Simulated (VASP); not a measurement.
# TmHOs (P3m1) in VASP: single point with PBE

Aim: the single point of TmHOs with PBE.

Everything below comes from runs of VASP 6.6.1. Logs are shortened: lines on timing, memory, paths and dates and some standing lists are left out, and cuts for length are marked.

### Step 1. The cell of the first run

The structure is trigonal, space group P3m1 (No. 156). The conventional cell has a = 3.018 Å, b = 3.018 Å, c = 5.453 Å, α = 90.00°, β = 90.00°, γ = 120.00°. Within 3.5 Å of Tm (site symmetry 3m) lie 2 Os at 2.68 to 2.77 Å and 3 H at 2.68 Å and 6 Tm at 3.02 Å. H (site symmetry 3m) has 3 Os at 1.89 Å within 2.5 Å. Os (site symmetry 3m) has 3 H at 1.89 Å within 2.5 Å.

The cell was built from a structure type or drawn by symmetry, and may not be a known phase.

### Step 2. Single point, PBE

The input, INCAR:

```
PREC = Accurate
ENCUT = 600
EDIFF = 1E-6
ISMEAR = 0
SIGMA = 0.2
LREAL = F
LASPH = T
NELM = 200
ALGO = Normal
ISIF = 2
LWAVE = F
LCHARG = F
GGA = PE
NBANDS = 16
GGA_COMPAT = F
LMAXMIX = 6
```

The input, KPOINTS:

```
regular mesh
0
Gamma
  7 7 3
```

The input, POSCAR:

```
TmHOs
1.0
    3.0175386156      0.0000000000      0.0000000000
   -1.5087693078      2.6132650980      0.0000000000
    0.0000000000      0.0000000000      5.4526905117
Tm H Os
1 1 1
Direct
    0.0000000000      0.0000000000      0.7791634066
    0.6666666667      0.3333333333      0.1538074116
    0.0000000000      0.0000000000      0.2873396318
```

Potentials or basis: VASP PAW PBE potentials, release 64 (Tm_3, H, Os), 4f in core.

Started as:

```
cat potpaw_PBE.64/Tm_3/POTCAR potpaw_PBE.64/H/POTCAR potpaw_PBE.64/Os/POTCAR > POTCAR
mpirun -np 1 vasp_std > vasp.out
```

OUTCAR:

```text
PREC = Accurate
   ENCUT = 600
   EDIFF = 1E-6
   ISMEAR = 0
   LREAL = F
   LASPH = T
   NELM = 200
   ISIF = 2
   GGA = PE

 ion  position               nearest neighbor table
   1  0.000  0.000  0.779-   3 2.68   3 2.77
   2  0.667  0.333  0.154-   3 1.89   3 1.89   3 1.89
   3  0.000  0.000  0.287-   2 1.89   2 1.89   2 1.89   1 2.68   1 2.77

  LATTYP: Found a hexagonal cell.
 ALAT       =     3.0175386156
 C/A-ratio  =     1.8069994145

  Lattice vectors:

 A1 = (   3.0175386156,   0.0000000000,   0.0000000000)
 A2 = (  -1.5087693078,   2.6132650980,   0.0000000000)
 A3 = (   0.0000000000,   0.0000000000,   5.4526905117)

Analysis of symmetry for initial positions (statically):
=====================================================================
 Subroutine PRICEL returns:
 Original cell was already a primitive cell.

 Routine SETGRP: Setting up the symmetry group for a
 hexagonal supercell.

 Subroutine GETGRP returns: Found  6 space group operations
 (whereof  6 operations were pure point group operations)
 out of a pool of 24 trial point group operations.

The static configuration has the point symmetry C_3v.

Analysis of symmetry for dynamics (positions and initial velocities):
=====================================================================
 Subroutine PRICEL returns:
 Original cell was already a primitive cell.

 Routine SETGRP: Setting up the symmetry group for a
 hexagonal supercell.

 Subroutine GETGRP returns: Found  6 space group operations
 (whereof  6 operations were pure point group operations)
 out of a pool of 24 trial point group operations.

The dynamic configuration has the point symmetry C_3v.

 Subroutine INISYM returns: Found  6 space group operations
 (whereof  6 operations are pure point group operations),
 and found     1 'primitive' translations

----------------------------------------------------------------------------------------

                                     Primitive cell

  volume of cell :      42.9979

  direct lattice vectors                    reciprocal lattice vectors
     3.017538616  0.000000000  0.000000000     0.331395925  0.191331526  0.000000000
    -1.508769308  2.613265098  0.000000000     0.000000000  0.382663053  0.000000000
     0.000000000  0.000000000  5.452690512     0.000000000  0.000000000  0.183395701

  length of vectors
     3.017538616  3.017538616  5.452690512     0.382663053  0.382663053  0.183395701

  position of ions in fractional coordinates (direct lattice)
     0.000000000  0.000000000  0.779163407
     0.666666667  0.333333333  0.153807412
     0.000000000  0.000000000  0.287339632

  ion indices of the primitive-cell ions
   primitive index   ion index
                 1           1
                 2           2
                 3           3

----------------------------------------------------------------------------------------

 KPOINTS: regular mesh

Automatic generation of k-mesh.
 Grid dimensions read from file:
 generate k-points for:    7    7    3

 Generating k-lattice:

  Cartesian coordinates                     Fractional coordinates (reciprocal lattice)
     0.047342275  0.027333075  0.000000000     0.142857143 -0.000000000  0.000000000
     0.000000000  0.054666150  0.000000000     0.000000000  0.142857143  0.000000000
     0.000000000  0.000000000  0.061131900     0.000000000  0.000000000  0.333333333

  Length of vectors
     0.054666150  0.054666150  0.061131900

  Shift w.r.t. Gamma in fractional coordinates (k-lattice)
     0.000000000  0.000000000  0.000000000

 Subroutine IBZKPT returns following result:
 ===========================================

 Found     20 irreducible k-points:

 Following reciprocal coordinates:
            Coordinates               Weight
  0.000000  0.000000  0.000000      1.000000
  0.142857  0.000000  0.000000      6.000000
  0.285714  0.000000  0.000000      6.000000
  0.428571 -0.000000  0.000000      6.000000
  0.142857  0.142857  0.000000      6.000000
  0.285714  0.142857  0.000000     12.000000
[... 12 lines left out ...]
  0.428571  0.142857  0.333333     12.000000
  0.285714  0.285714  0.333333     12.000000
   k-points           NKPTS =     20   k-points in BZ     NKDIM =     20   number of bands    NBANDS=     16
   number of dos      NEDOS =    301   number of ions     NIONS =      3
   total plane-waves  NPLWV =  27648
   dimension x,y,z NGX =    24 NGY =   24 NGZ =   48
   dimension x,y,z NGXF=    48 NGYF=   48 NGZF=   96
   ions per type =               1   1   1
   NGX,Y,Z   is equivalent  to a cutoff of  13.22, 13.22, 14.63 a.u.
   NGXF,Y,Z  is equivalent  to a cutoff of  26.44, 26.44, 29.27 a.u.
 SYSTEM =  unknown system
   PREC   = accura    normal or accurate (medium, high low for compatibility)
   ISTART =      0    job   : 0-new  1-cont  2-samecut
   ICHARG =      2    charge: 1-file 2-atom 10-const
   ISPIN  =      1    spin polarized calculation?
   LNONCOLLINEAR =      F non collinear calculations
   LSORBIT =      F    spin-orbit coupling
   LASPH  =      T    aspherical Exc in radial PAW
   ENCUT  =  600.0 eV  44.10 Ry    6.64 a.u.   6.03  6.03 10.89*2*pi/ulx,y,z
   NELM   =    200;   NELMIN=  2; NELMDL= -5     # of ELM steps
   EDIFF  = 0.1E-05   stopping-criterion for ELM
   LREAL  =      F    real-space projection
[... 7 lines left out ...]
   TEBEG  =    0.0;   TEEND  =   0.0 temperature during run
   PSTRESS=    0.0 pullay stress
   NELECT =      18.0000    total number of electrons
   NUPDOWN=      -1.0000    fix difference up-down
   EMIN   =  10.00;   EMAX   =-10.00  energy-range for DOS
   EFERMI =   0.00;   METHOD = LEGACY
   ISMEAR =     0;   SIGMA  =   0.20  broadening in eV -4-tet -1-fermi 0-gaus
   EFERMI_NEDOS =   21; number of points for ismear=-14 and -15
   IALGO  =     38    algorithm
   IMIX   =      4    mixing-type and parameters
     AMIX     =   0.40;   BMIX     =  1.00
     AMIX_MAG =   1.60;   BMIX_MAG =  1.00
  volume/ion in A,a.u.               =      14.33        96.72
  Fermi-wavevector in a.u.,A,eV,Ry     =   1.224663  2.314278 20.406012  1.499800
  Thomas-Fermi vector in A             =   2.359729
   LORBIT       =      0    0 simple, 1 ext, 2 COOP (PROOUT), +10 PAW based schemes
   GGA     = PE    functional components
   LHFCALC =     F    Hartree Fock is set to
   AEXX    =    0.0000 exact exchange contribution
   IVDW    =     0    specifies the selected vdW correction
   LEPSILON=     F    determine dielectric tensor
   LRPA    =     F    only Hartree local field effects (RPA)
 non-spin polarized calculation
 Gauss-broadening in eV      SIGMA  =   0.20
  energy-cutoff  :      600.00
  volume of cell :       43.00
 maximum number of plane-waves:      1457
   NGX = 13   NGY = 13   NGZ = 21

 number of electron      18.0000000 magnetization

 Free energy of the ion-electron system (eV)
  ---------------------------------------------------
  ext. energy  EPLUGINS =         0.00000000
  ---------------------------------------------------
  free energy    TOTEN  =       -17.60523519 eV

  energy without entropy =      -17.54250397  energy(sigma->0) =      -17.57386958

 E-fermi :   4.7962     XC(G=0): -11.6777

 val. band max:        4.7783924923   @ k =   0.2857   0.0000   0.0000
 cond. band min:       4.8000949738   @ k =  -0.1429   0.4286   0.3333
 fundamental gap:      0.0217024814
 Fermi energy:         4.7961747129

 k-point     1 :       0.0000    0.0000    0.0000
  band No.  band energies     occupation
      1     -19.8648      2.00000
      2     -19.0600      2.00000
      3     -19.0600      2.00000
      4      -4.6843      2.00000
      5       0.7515      2.00000
      6       2.4453      2.00000
[... 8 lines left out ...]
     15      12.4274      0.00000
     16      12.5601      0.00000

 k-point     2 :       0.1429    0.0000    0.0000
  band No.  band energies     occupation
      1     -19.8134      2.00000
      2     -19.3941      2.00000
      3     -19.1316      2.00000
      4      -4.1746      2.00000
      5       1.1417      2.00000
      6       2.1223      2.00000
[... 8 lines left out ...]
     15      12.1383      0.00000
     16      13.4663      0.00000

 k-point     3 :       0.2857    0.0000    0.0000
  band No.  band energies     occupation
      1     -20.0865      2.00000
      2     -19.6953      2.00000
      3     -19.2886      2.00000
      4      -3.0862      2.00000
      5       0.9760      2.00000
      6       1.7347      2.00000
[... 8 lines left out ...]
     15      11.6000      0.00000
     16      12.8527      0.00000

 k-point     4 :       0.4286   -0.0000    0.0000
  band No.  band energies     occupation
      1     -20.5944      2.00000
      2     -19.5984      2.00000
      3     -19.4106      2.00000
      4      -2.5045      2.00000
      5       0.5950      2.00000
      6       1.9756      2.00000
[... 8 lines left out ...]
     15      11.2334      0.00000
     16      13.7651      0.00000
[... 248 lines left out ...]
 k-point    18 :      -0.1429    0.4286    0.3333
  band No.  band energies     occupation
      1     -20.3613      2.00000
      2     -19.6665      2.00000
      3     -19.5330      2.00000
      4      -2.3971      2.00000
      5       1.3355      2.00000
      6       2.1380      2.00000
[... 8 lines left out ...]
     15      11.8619      0.00000
     16      13.5050      0.00000

 k-point    19 :       0.4286    0.1429    0.3333
  band No.  band energies     occupation
      1     -20.5724      2.00000
      2     -19.6377      2.00000
      3     -19.6164      2.00000
      4      -2.1790      2.00000
      5       1.2639      2.00000
      6       2.6858      2.00000
[... 8 lines left out ...]
     15       9.7406      0.00000
     16      14.2384      0.00000

 k-point    20 :       0.2857    0.2857    0.3333
  band No.  band energies     occupation
      1     -20.3652      2.00000
      2     -19.9546      2.00000
      3     -19.6044      2.00000
      4      -1.9864      2.00000
      5       1.9322      2.00000
      6       2.3676      2.00000
[... 8 lines left out ...]
     15      10.4239      0.00000
     16      13.3462      0.00000

------------------------ aborting loop because EDIFF is reached ----------------------------------------

  FORCE on cell =-STRESS in cart. coord.  units (eV):
  Direction    XX          YY          ZZ          XY          YZ          ZX
  --------------------------------------------------------------------------------------
  -------------------------------------------------------------------------------------
  Total        0.2233068      0.2233068      0.2843276      0.0000000     -0.0000000      0.0000000
  in kB        8.3208062      8.3208062     10.5945487      0.0000000     -0.0000000      0.0000000
  external PRESSURE =       9.0787204 kB  Pullay stress =       0.0000000 kB

 VOLUME and BASIS-vectors are now :
 -----------------------------------------------------------------------------
  energy-cutoff  :      600.00
  volume of cell :       43.00
      direct lattice vectors                 reciprocal lattice vectors
     3.017538616  0.000000000  0.000000000     0.331395925  0.191331526  0.000000000
    -1.508769308  2.613265098  0.000000000     0.000000000  0.382663053  0.000000000
     0.000000000  0.000000000  5.452690512     0.000000000  0.000000000  0.183395701

 POSITION                                       TOTAL-FORCE (eV/Angst)
 -----------------------------------------------------------------------------------
      0.00000      0.00000      4.24854         0.000000     -0.000000      0.015017
      1.50877      0.87109      0.83866        -0.000000     -0.000000     -0.048615
      0.00000      0.00000      1.56677         0.000000      0.000000      0.033597
 -----------------------------------------------------------------------------------
    total drift:                                0.000000      0.000000     -0.000002

  FREE ENERGIE OF THE ION-ELECTRON SYSTEM (eV)
  ---------------------------------------------------
  free  energy   TOTEN  =       -17.6052351883 eV

  energy  without entropy=      -17.5425039732  energy(sigma->0) =      -17.57386958
```

Run time: 13 s. Hardware: 1 thread of Intel Xeon Platinum 8488C (Sapphire Rapids), shared host; peak memory 0.18 GiB.

Results:

```yaml
Free_energy: -17.6052 eV
Pressure: 0.9 GPa
Largest_force: 0.049 eV/Å
Band_gap_on_the_k_mesh: zero (bands 9 and 10 overlap by 1.45 eV)
```

Forces in eV/Å, atoms in the order of the input:
```
Tm   0.000  0.000  0.015
H    0.000  0.000 -0.049
Os   0.000  0.000  0.034
```

Caveat: the k points lie up to 0.38 Å⁻¹ apart, too coarse for converged energies and pressures of a metal; spin-orbit coupling is left out, which moves the levels of the heavy elements; the 4f electrons are frozen in the core, so they carry no moment and show no levels.
